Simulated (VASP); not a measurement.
Input:

```yaml
crystal:
  lattice:
    - [0.00000, 3.37290, 3.37290]
    - [3.37290, 0.00000, 3.37290]
    - [3.37290, 3.37290, 0.00000]
  atoms:
    - { symbol: Mg, position: [0.25000, 0.25000, 0.25000] }
    - { symbol: Mg, position: [0.75000, 0.75000, 0.75000] }
    - { symbol: Sn, position: [0.00000, 0.00000, 0.00000] }
```

The numbers are results of r2SCAN meta-GGA, VASP's PBE PAW potentials (set 64) (plane waves; VASP 6.6.1), not measurements. Run with 400 eV cut-off, 13×13×13 Γ-centred mesh, Gaussian smearing of 0.010 eV, potentials Mg Sn_d.

Problem. Estimate the energy per atom (σ→0).

Solution. 
The energy per atom (σ→0) is -11.276 eV/atom.

Only differences to runs with the same potentials and settings are physical.

The compound is Mg2Sn in the antifluorite structure. It was relaxed first.
